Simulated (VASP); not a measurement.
# Cd5Au3 (R-3m) in VASP: relaxation of cell and atoms with PBEsol+D4

Aim: the relaxation of cell and atoms of Cd5Au3 with PBEsol+D4.

All numbers are computed with VASP 6.6.1; they aren't measurements. Logs are shortened: lines on timing, memory, paths and dates and some standing lists are left out, and cuts for length are marked.

### Step 1. The cell of the first run

The structure is trigonal, space group R-3m (No. 166). Conventional cell: a = 6.065 Å, b = 6.065 Å, c = 14.857 Å, α = 90.00°, β = 90.00°, γ = 120.00°. Within 4.0 Å of Au (site symmetry 2/m) lie 4 Au at 3.03 Å and 8 Cd at 3.03 Å. Cd (site symmetry -3m) has 6 Au at 3.03 Å and 6 Cd at 3.03 Å within 4.0 Å. Cd (site symmetry 2/m) has 4 Au at 3.03 Å and 8 Cd at 3.03 Å within 4.0 Å. Within 4.0 Å of Cd (site symmetry -3m) lie 6 Au at 3.03 Å and 6 Cd at 3.03 Å.

### Step 2. Relaxation of cell and atoms, PBEsol+D4

Input file INCAR:

```
ALGO     = Normal         # electronic algorithm
EDIFF    = 1E-7           # SCF threshold, eV
EDIFFG   = -0.02          # ionic threshold
ENCUT    = 500            # plane-wave cutoff, eV
GGA      = PS             # functional
GGA_COMPAT= False        
IBRION   = 2              # ionic algorithm
ISIF     = 3              # what is computed and relaxed
ISMEAR   = -1             # smearing method
IVDW     = 13             # dispersion correction
LASPH    = True           # aspherical terms in the spheres
LCHARG   = False          # write CHGCAR
LREAL    = False          # projectors in reciprocal space
LWAVE    = False          # write WAVECAR
NELM     = 120            # most SCF steps
NELMIN   = 4            
NSW      = 60             # ionic steps
PREC     = Accurate       # precision mode
SIGMA    = 0.05           # smearing width, eV
```

Input file KPOINTS:

```
k-points
0
Gamma
  5 5 5
```

Input file POSCAR:

```
Cd5Au3
1.0
    0.0000000000      4.2887500000      4.2887500000
    4.2887500000      0.0000000000      4.2887500000
    4.2887500000      4.2887500000      0.0000000000
Au Cd
3 5
Direct
    0.0000000000      0.0000000000      0.0000000000
    0.5000000000      0.0000000000      0.0000000000
    0.5000000000      0.0000000000      0.5000000000
    0.0000000000      0.0000000000      0.5000000000
    0.0000000000      0.5000000000      0.0000000000
    0.0000000000      0.5000000000      0.5000000000
    0.5000000000      0.5000000000      0.0000000000
    0.5000000000      0.5000000000      0.5000000000
```

Potentials or basis: VASP PAW PBE potentials, release 64 (Au, Cd).

Launch:

```
$ cat potpaw_PBE.64/Au/POTCAR potpaw_PBE.64/Cd/POTCAR > POTCAR
$ mpirun -np 1 vasp_std > vasp.out
```

OUTCAR:

```text
EDIFF = 1E-7
   EDIFFG = -0.02
   ENCUT = 500
   GGA = PS
   IBRION = 2
   ISIF = 3
   ISMEAR = -1
   IVDW = 13
   LASPH = True
   LREAL = False
   NELM = 120
   NELMIN = 4
   NSW = 60
   PREC = Accurate

 ion  position               nearest neighbor table
   1  0.000  0.000  0.000-   2 3.03   4 3.03   5 3.03   3 3.03   4 3.03   6 3.03   5 3.03   6 3.03
                             7 3.03   2 3.03   3 3.03   7 3.03
   2  0.500  0.000  0.000-   1 3.03   3 3.03   7 3.03   3 3.03   4 3.03   8 3.03   5 3.03   7 3.03
                             8 3.03   1 3.03   4 3.03   5 3.03
   3  0.500  0.000  0.500-   2 3.03   4 3.03   8 3.03   1 3.03   2 3.03   7 3.03   6 3.03   7 3.03
                             8 3.03   1 3.03   4 3.03   6 3.03
   4  0.000  0.000  0.500-   1 3.03   3 3.03   6 3.03   1 3.03   2 3.03   5 3.03   5 3.03   6 3.03
                             8 3.03   2 3.03   3 3.03   8 3.03
   5  0.000  0.500  0.000-   1 3.03   6 3.03   7 3.03   4 3.03   6 3.03   8 3.03   1 3.03   2 3.03
                             4 3.03   2 3.03   7 3.03   8 3.03
   6  0.000  0.500  0.500-   4 3.03   5 3.03   8 3.03   1 3.03   5 3.03   7 3.03   1 3.03   3 3.03
                             4 3.03   3 3.03   7 3.03   8 3.03
   7  0.500  0.500  0.000-   2 3.03   5 3.03   8 3.03   3 3.03   6 3.03   8 3.03   1 3.03   2 3.03
                             3 3.03   1 3.03   5 3.03   6 3.03
   8  0.500  0.500  0.500-   3 3.03   6 3.03   7 3.03   2 3.03   5 3.03   7 3.03   2 3.03   3 3.03
                             4 3.03   4 3.03   5 3.03   6 3.03

  LATTYP: Found a face centered cubic cell.
 ALAT       =     8.5775000000

  Lattice vectors:

 A1 = (   0.0000000000,   4.2887500000,   4.2887500000)
 A2 = (   4.2887500000,   0.0000000000,   4.2887500000)
 A3 = (   4.2887500000,   4.2887500000,   0.0000000000)

Analysis of symmetry for initial positions (statically):
=====================================================================
 Subroutine PRICEL returns:
 Original cell was already a primitive cell.

 Routine SETGRP: Setting up the symmetry group for a
 face centered cubic supercell.

 Subroutine GETGRP returns: Found 12 space group operations
 (whereof  4 operations were pure point group operations)
 out of a pool of 48 trial point group operations.

The static configuration has the point symmetry C_2h.
 The point group associated with its full space group is D_3d.

Analysis of symmetry for dynamics (positions and initial velocities):
=====================================================================
 Subroutine PRICEL returns:
 Original cell was already a primitive cell.

 Routine SETGRP: Setting up the symmetry group for a
 face centered cubic supercell.

 Subroutine GETGRP returns: Found 12 space group operations
 (whereof  4 operations were pure point group operations)
 out of a pool of 48 trial point group operations.

The dynamic configuration has the point symmetry C_2h.
 The point group associated with its full space group is D_3d.

 Subroutine INISYM returns: Found 12 space group operations
 (whereof  4 operations are pure point group operations),
 and found     1 'primitive' translations

----------------------------------------------------------------------------------------

                                     Primitive cell

  volume of cell :     157.7692

  direct lattice vectors                    reciprocal lattice vectors
     0.000000000  4.288750000  4.288750000    -0.116584086  0.116584086  0.116584086
     4.288750000  0.000000000  4.288750000     0.116584086 -0.116584086  0.116584086
     4.288750000  4.288750000  0.000000000     0.116584086  0.116584086 -0.116584086

  length of vectors
     6.065208416  6.065208416  6.065208416     0.201929561  0.201929561  0.201929561

  position of ions in fractional coordinates (direct lattice)
     0.000000000  0.000000000  0.000000000
     0.500000000  0.000000000  0.000000000
     0.500000000  0.000000000  0.500000000
     0.000000000  0.000000000  0.500000000
     0.000000000  0.500000000  0.000000000
     0.000000000  0.500000000  0.500000000
     0.500000000  0.500000000  0.000000000
     0.500000000  0.500000000  0.500000000

  ion indices of the primitive-cell ions
   primitive index   ion index
                 1           1
                 2           2
                 3           3
                 4           4
                 5           5
                 6           6
                 7           7
                 8           8

----------------------------------------------------------------------------------------

 KPOINTS: k-points

Automatic generation of k-mesh.
 Grid dimensions read from file:
 generate k-points for:    5    5    5

 Generating k-lattice:

  Cartesian coordinates                     Fractional coordinates (reciprocal lattice)
    -0.023316817  0.023316817  0.023316817     0.200000000  0.000000000  0.000000000
     0.023316817 -0.023316817  0.023316817     0.000000000  0.200000000  0.000000000
     0.023316817  0.023316817 -0.023316817     0.000000000  0.000000000  0.200000000

  Length of vectors
     0.040385912  0.040385912  0.040385912

  Shift w.r.t. Gamma in fractional coordinates (k-lattice)
     0.000000000  0.000000000  0.000000000

 Subroutine IBZKPT returns following result:
 ===========================================

 Found     19 irreducible k-points:

 Following reciprocal coordinates:
            Coordinates               Weight
  0.000000  0.000000  0.000000      1.000000
  0.200000  0.000000  0.000000      6.000000
  0.000000  0.200000  0.000000      2.000000
  0.400000  0.000000  0.000000      6.000000
  0.000000  0.400000  0.000000      2.000000
  0.200000  0.200000  0.000000      6.000000
[... 11 lines left out ...]
 -0.400000  0.400000  0.200000     12.000000
  0.200000 -0.400000  0.400000     12.000000
   k-points           NKPTS =     19   k-points in BZ     NKDIM =     19   number of bands    NBANDS=     55
   number of dos      NEDOS =    301   number of ions     NIONS =      8
   total plane-waves  NPLWV = 110592
   dimension x,y,z NGX =    48 NGY =   48 NGZ =   48
   dimension x,y,z NGXF=    96 NGYF=   96 NGZF=   96
   ions per type =               3   5
   NGX,Y,Z   is equivalent  to a cutoff of  13.16, 13.16, 13.16 a.u.
   NGXF,Y,Z  is equivalent  to a cutoff of  26.31, 26.31, 26.31 a.u.
 SYSTEM =  unknown system
   PREC   = accura    normal or accurate (medium, high low for compatibility)
   ISTART =      0    job   : 0-new  1-cont  2-samecut
   ICHARG =      2    charge: 1-file 2-atom 10-const
   ISPIN  =      1    spin polarized calculation?
   LNONCOLLINEAR =      F non collinear calculations
   LSORBIT =      F    spin-orbit coupling
   LASPH  =      T    aspherical Exc in radial PAW
   ENCUT  =  500.0 eV  36.75 Ry    6.06 a.u.  11.06 11.06 11.06*2*pi/ulx,y,z
   NELM   =    120;   NELMIN=  4; NELMDL= -5     # of ELM steps
   EDIFF  = 0.1E-06   stopping-criterion for ELM
   LREAL  =      F    real-space projection
   EDIFFG = -.2E-01   stopping-criterion for IOM
   NSW    =     60    number of steps for IOM
   IBRION =      2    ionic relax: 0-MD 1-quasi-New 2-CG
   NFREE  =      1    steps in history (QN), initial steepest desc. (CG)
   ISIF   =      3    stress and relaxation
   ISYM   =      2    0-nonsym 1-usesym 2-fastsym
   POTIM  = 0.5000    time-step for ionic-motion
   TEBEG  =    0.0;   TEEND  =   0.0 temperature during run
   PSTRESS=    0.0 pullay stress
   NELECT =      93.0000    total number of electrons
   NUPDOWN=      -1.0000    fix difference up-down
   EMIN   =  10.00;   EMAX   =-10.00  energy-range for DOS
   EFERMI =   0.00;   METHOD = LEGACY
   ISMEAR =    -1;   SIGMA  =   0.05  broadening in eV -4-tet -1-fermi 0-gaus
   EFERMI_NEDOS =   21; number of points for ismear=-14 and -15
   IALGO  =     38    algorithm
   IMIX   =      4    mixing-type and parameters
     AMIX     =   0.40;   BMIX     =  1.00
     AMIX_MAG =   1.60;   BMIX_MAG =  1.00
  volume/ion in A,a.u.               =      19.72       133.08
  Fermi-wavevector in a.u.,A,eV,Ry     =   1.372656  2.593944 25.635891  1.884185
  Thomas-Fermi vector in A             =   2.498244
   LORBIT       =      0    0 simple, 1 ext, 2 COOP (PROOUT), +10 PAW based schemes
   GGA     = PS    functional components
   LHFCALC =     F    Hartree Fock is set to
   AEXX    =    0.0000 exact exchange contribution
   IVDW    =    13    specifies the selected vdW correction
   LEPSILON=     F    determine dielectric tensor
   LRPA    =     F    only Hartree local field effects (RPA)
 conjugate gradient relaxation of ions
 non-spin polarized calculation
  energy-cutoff  :      500.00
  volume of cell :      157.77
 maximum number of plane-waves:      4027
 NGX is ok and might be reduce to    48
   NGX = 23   NGY = 23   NGZ = 23

--------------------------------------- Ionic step        1  -------------------------------------------

 number of electron      92.9999973 magnetization

 Free energy of the ion-electron system (eV)
  ---------------------------------------------------
  ext. energy  EPLUGINS =         0.00000000
  ---------------------------------------------------
  free energy    TOTEN  =       -18.37708001 eV

  energy without entropy =      -18.36349857  energy(sigma->0) =      -18.37028929

------------------------ aborting loop because EDIFF is reached ----------------------------------------

  DFT-D4 for vdW energy calculation

  Edisp (eV):   -2.34921

  FORCE on cell =-STRESS in cart. coord.  units (eV):
  Direction    XX          YY          ZZ          XY          YZ          ZX
  --------------------------------------------------------------------------------------
  -------------------------------------------------------------------------------------
  Total      -7.00981    -7.00981    -7.00981     0.51143     0.51143    -0.51143
  in kB     -71.18606   -71.18606   -71.18606     5.19363     5.19363    -5.19363
  external pressure =      -71.19 kB  Pullay stress =        0.00 kB
[... 27 lines left out ...]
  energy  without entropy=      -20.7127081739  energy(sigma->0) =      -20.71949890

--------------------------------------- Ionic step        2  -------------------------------------------

 number of electron      92.9999993 magnetization

 E-fermi :   6.3879     XC(G=0): -12.5734

 val. band max:        6.2462639005   @ k =   0.2000   0.0000  -0.4000
 cond. band min:       6.4322194278   @ k =   0.2000   0.2000   0.0000
 fundamental gap:      0.1859555273
 Fermi energy:         6.3878845062

 k-point     1 :       0.0000    0.0000    0.0000
  band No.  band energies     occupation
      1      -4.3602      2.00000
      2      -4.1414      2.00000
      3      -4.1153      2.00000
      4      -4.1153      2.00000
      5      -3.9918      2.00000
      6      -3.9918      2.00000
[... 1410 lines left out ...]
  energy  without entropy=      -21.0133789361  energy(sigma->0) =      -21.01929379

--------------------------------------- Ionic step        9  -------------------------------------------

 number of electron      93.0000009 magnetization

 Free energy of the ion-electron system (eV)
  ---------------------------------------------------
  ext. energy  EPLUGINS =         0.00000000
  ---------------------------------------------------
  free energy    TOTEN  =       -18.49564524 eV

  energy without entropy =      -18.48380856  energy(sigma->0) =      -18.48972690

 E-fermi :   5.7558     XC(G=0): -12.2718

 val. band max:        5.7510129535   @ k =   0.0000  -0.4000   0.2000
 cond. band min:       5.8402763588   @ k =  -0.4000   0.2000   0.0000
 fundamental gap:      0.0892634053
 Fermi energy:         5.7558416434

 k-point     1 :       0.0000    0.0000    0.0000
  band No.  band energies     occupation
      1      -4.6556      2.00000
      2      -4.4038      2.00000
      3      -4.4038      2.00000
      4      -4.3013      2.00000
      5      -4.3013      2.00000
      6      -4.2693      2.00000
[... 1130 lines left out ...]
  FREE ENERGIE OF THE ION-ELECTRON SYSTEM (eV)
  ---------------------------------------------------
  free  energy   TOTEN  =       -21.0255029829 eV

  energy  without entropy=      -21.0136663007  energy(sigma->0) =      -21.01958464

 reached required accuracy - stopping structural energy minimisation
```

It took 8.9 min on 1 thread of Intel Xeon 6975P-C (Granite Rapids), shared host; peak memory 0.41 GiB.

Results:

* Free energy: -21.0255 eV
* Relaxed volume: 18.25 Å³/atom
* Relaxed cell: a = 5.951 Å, b = 5.871 Å, c = 5.951 Å, α = 59.54°, β = 60.00°, γ = 59.54°
* Space group after relaxing (to 0.1 Å): R-3m (No. 166)
* Energy gained by relaxing: 37.4 meV/atom
* Ionic steps: 9
* Pressure after relaxing: 0.0 GPa
* Band gap on the k mesh: zero (an odd number of electrons rules out a gap without spin polarisation)
* Dispersion energy per atom: -0.316 eV

Step by step:
```
step  energy change (eV)  largest force (eV/Å)  pressure (GPa)  volume (Å³)
   1              0.0000                0.0000           -7.12       157.77
   2             -0.1469                0.0000            6.85       138.59
   3             -0.2926                0.0000            0.03       145.92
   4             -0.2925                0.0000            0.21       145.69
   5             -0.2974                0.0000            0.21       145.70
   6             -0.2989                0.0000            0.25       145.71
   7             -0.2990                0.0000            0.24       145.71
   8             -0.2989                0.0000           -0.26       146.35
   9             -0.2992                0.0000            0.01       146.00
```

Final structure:
```cif
data_structure
_symmetry_space_group_name_H-M 'P 1'
_symmetry_Int_Tables_number 1
_cell_length_a 5.9512
_cell_length_b 5.8706
_cell_length_c 5.9512
_cell_angle_alpha 59.545
_cell_angle_beta 60.000
_cell_angle_gamma 59.545
_cell_volume 146.00
loop_
_atom_site_label
_atom_site_type_symbol
_atom_site_fract_x
_atom_site_fract_y
_atom_site_fract_z
_atom_site_occupancy
Au1 Au 0.00000 0.00000 0.00000 1
Au2 Au 0.50000 0.00000 0.00000 1
Au3 Au 0.50000 0.00000 0.50000 1
Cd1 Cd 0.00000 0.00000 0.50000 1
Cd2 Cd 0.00000 0.50000 0.00000 1
Cd3 Cd 0.00000 0.50000 0.50000 1
Cd4 Cd 0.50000 0.50000 0.00000 1
Cd5 Cd 0.50000 0.50000 0.50000 1
```

Levels at points of the mesh, in eV from the Fermi level:
```csv
k point,band 44,band 45,band 46,band 47,band 48,band 49
"(0.00, 0.00, 0.00)",-2.53,-2.16,-0.54,-0.54,-0.37,0.29
```

Caveat: the PAW data sets were made with another functional, which shifts forces and pressure a little; spin-orbit coupling is left out, which moves the levels of the heavy elements.

The gap in the log of VASP goes by the Fermi energy; the results here count the filled bands.